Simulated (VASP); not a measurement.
These are PBE GGA, VASP's PBE PAW potentials (set 64) (plane waves; VASP) values and carry that method's errors.

The input files of a VASP run:

**POSCAR**
```
NiO
5.1194340
  0.8164965111   0.4082482556   0.4082482556
  0.4082482556   0.8164965111   0.4082482556
  0.4082482556   0.4082482556   0.8164965111
Ni O
2 2
Cartesian
  0.0000000000   0.0000000000   0.0000000000
  0.8164965111   0.8164965111   0.8164965111
  0.4082482556   0.4082482556   0.4082482556
  1.2247447667   1.2247447667   1.2247447667
```

File KPOINTS:
```
Automatic mesh
0
Gamma
8 8 8
0 0 0
```

**INCAR**
```
ALGO  =  Normal
EDIFF  =  1E-6
ENCUT  =  520
GGA  =  PE
ISIF  =  2
ISMEAR  =  0
ISPIN  =  2
LASPH  =  .TRUE.
LCHARG  =  .FALSE.
LMAXMIX  =  4
LORBIT  =  10
LREAL  =  .FALSE.
LWAVE  =  .FALSE.
MAGMOM  =  4*0
NELM  =  100
PREC  =  Accurate
SIGMA  =  0.05
SYSTEM  =  NiO
```

POTCAR, in this order: Ni O (PBE.64 set). Program: vasp_std.

The run wrote:

OSZICAR:
```
       N       E                     dE             d eps       ncg     rms          rms(c)
DAV:   1     0.255423363152E+03    0.25542E+03   -0.15913E+04  5288   0.211E+03
DAV:   2     0.240330536590E+01   -0.25302E+03   -0.23721E+03  5408   0.408E+02
DAV:   3    -0.262227619670E+02   -0.28626E+02   -0.27319E+02  5872   0.155E+02
DAV:   4    -0.271377885182E+02   -0.91503E+00   -0.90825E+00  5880   0.296E+01
DAV:   5    -0.271644380062E+02   -0.26649E-01   -0.26636E-01  6168   0.470E+00    0.185E+01
DAV:   6    -0.256901330285E+02    0.14743E+01   -0.41891E+01  8028   0.103E+02    0.205E+01
DAV:   7    -0.226330697005E+02    0.30571E+01   -0.10045E+01  6732   0.888E+01    0.707E+00
DAV:   8    -0.227526896261E+02   -0.11962E+00   -0.25178E+00  6340   0.160E+01    0.280E+00
DAV:   9    -0.227344065638E+02    0.18283E-01   -0.11685E-01  7704   0.367E+00    0.598E-01
DAV:  10    -0.227293978594E+02    0.50087E-02   -0.31699E-02  5608   0.379E+00    0.185E-01
DAV:  11    -0.227292564293E+02    0.14143E-03   -0.13424E-03  6900   0.683E-01    0.865E-02
DAV:  12    -0.227292802004E+02   -0.23771E-04   -0.72537E-04  5876   0.243E-01    0.800E-02
DAV:  13    -0.227292758918E+02    0.43086E-05   -0.38966E-05  7120   0.765E-02    0.653E-02
DAV:  14    -0.227292472340E+02    0.28658E-04   -0.13727E-05  7184   0.664E-02    0.375E-02
DAV:  15    -0.227292354943E+02    0.11740E-04   -0.36419E-05  7992   0.641E-02    0.981E-03
DAV:  16    -0.227292347420E+02    0.75229E-06   -0.72519E-06  7456   0.370E-02
   1 F= -.22729235E+02 E0= -.22725218E+02  d E =-.803401E-02  mag=    -0.0000
```

File OUTCAR:
```
------------------------ aborting loop because EDIFF is reached ----------------------------------------
  FORCE on cell =-STRESS in cart. coord.  units (eV):
  Direction    XX          YY          ZZ          XY          YZ          ZX
  --------------------------------------------------------------------------------------
  Total       -0.5688993     -0.5688993     -0.5688993     -0.0063386     -0.0063386     -0.0063386
  in kB      -24.9601450    -24.9601450    -24.9601450     -0.2781012     -0.2781012     -0.2781012
  external PRESSURE =     -24.9601450 kB  Pullay stress =       0.0000000 kB
  volume of cell :       36.52
      direct lattice vectors                 reciprocal lattice vectors
     4.180000000  2.090000000  2.090000000     0.358851675 -0.119617225 -0.119617225
     2.090000000  4.180000000  2.090000000    -0.119617225  0.358851675 -0.119617225
     2.090000000  2.090000000  4.180000000    -0.119617225 -0.119617225  0.358851675
 POSITION                                       TOTAL-FORCE (eV/Angst)
 -----------------------------------------------------------------------------------
      0.00000      0.00000      0.00000         0.000000     -0.000000     -0.000000
      4.18000      4.18000      4.18000         0.000000     -0.000000     -0.000000
      2.09000      2.09000      2.09000        -0.000000      0.000000      0.000000
      6.27000      6.27000      6.27000         0.000000      0.000000      0.000000
 -----------------------------------------------------------------------------------
    total drift:                                0.000000     -0.000000     -0.000000
  FREE ENERGIE OF THE ION-ELECTRON SYSTEM (eV)
  ---------------------------------------------------
  free  energy   TOTEN  =       -22.7292347420 eV

  energy  without entropy=      -22.7212007326  energy(sigma->0) =      -22.72521774

 total charge

# of ion       s       p       d       tot
------------------------------------------
    1        0.323   0.384   8.342   9.050
    2        0.323   0.384   8.342   9.050
    3        1.576   3.358   0.000   4.934
    4        1.576   3.358   0.000   4.934
--------------------------------------------------
tot          3.799   7.484  16.684  27.968

 magnetization (x)

# of ion       s       p       d       tot
------------------------------------------
    1       -0.000  -0.000  -0.000  -0.000
    2       -0.000  -0.000  -0.000  -0.000
    3       -0.000  -0.000   0.000  -0.000
    4       -0.000  -0.000   0.000  -0.000
--------------------------------------------------
tot         -0.000  -0.000  -0.000  -0.000
```
(Selected blocks of OUTCAR.)

The compound is rock-salt NiO in the four-atom cell that can hold AFM-II order. Started from zero moments, the run stayed non-magnetic and metallic, which isn't NiO's ground state (an antiferromagnetic insulator). The cell was not relaxed at this level. The k-mesh is coarse (spacing up to 0.31 per Å, 2π included), so the numbers may not be converged in it. The run is one of a series of settings (MAGMOM = 0 0 0 0 against the base run), some of them coarse on purpose.
